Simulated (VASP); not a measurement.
Input for VASP

File POSCAR:
```
Sn
1
   -0.0000000000     2.8429393360     2.8429393360
    2.8429393360     0.0000000000     2.8429393360
    2.8429393360     2.8429393360     0.0000000000
Sn
2
Direct
  0.0000000000   0.0000000000   0.0000000000
  0.2500000000   0.2500000000   0.2500000000
```

KPOINTS:
```
Automatic mesh
0
Gamma
11 11 11
0 0 0
```

**INCAR**
```
ALGO  =  Normal
EDIFF  =  1E-6
EDIFFG  =  -0.02
ENCUT  =  500
IBRION  =  2
ISIF  =  3
ISMEAR  =  1
LASPH  =  .TRUE.
LCHARG  =  .FALSE.
LMAXMIX  =  4
LREAL  =  .FALSE.
LWAVE  =  .FALSE.
NELM  =  100
NSW  =  40
PREC  =  Accurate
PSTRESS  =  450
SIGMA  =  0.1
SYSTEM  =  Sn
```

POTCAR, in this order: Sn_d (LDA.64 set). Program: vasp_std.

Problem. Write an equivalent input for Quantum ESPRESSO's pw.x.

Solution. One equivalent input (not run):
```
&CONTROL
  calculation = 'vc-relax'
  pseudo_dir = './pseudo'
  outdir = './out'
  tprnfor = .true.
  tstress = .true.
  nstep = 40
  forc_conv_thr = 0.00078
/
&SYSTEM
  ibrav = 0
  nat = 2
  ntyp = 1
  ecutwfc = 72
  occupations = 'smearing'
  smearing = 'methfessel-paxton'
  degauss = 0.00735
  input_dft = 'pz'
/
&ELECTRONS
  conv_thr = 7.3e-08
  electron_maxstep = 100
/
&IONS
/
&CELL
  press = 450
/
ATOMIC_SPECIES
  Sn 118.710 Sn.upf
CELL_PARAMETERS angstrom
    -0.0000000    2.8429393    2.8429393
     2.8429393    0.0000000    2.8429393
     2.8429393    2.8429393    0.0000000
ATOMIC_POSITIONS crystal
  Sn   0.0000000  0.0000000  0.0000000
  Sn   0.2500000  0.2500000  0.2500000
K_POINTS automatic
  11 11 11 0 0 0
```
What does not carry over: the potentials are each code's own (VASP's PAW set, PseudoDojo norm-conserving files in pw.x), so ENCUT and ecutwfc are chosen apart and not converted; conv_thr bounds pw.x's estimated SCF error, while EDIFF bounds the energy change between steps; forc_conv_thr acts on force components and is met together with etot_conv_thr.

The compound is Sn in the diamond structure, grey tin, stable below 13 °C at ambient pressure. At 45 GPa this structure is hypothetical, as tin takes denser metallic phases under pressure. It was relaxed first under an external pressure of 45 GPa.
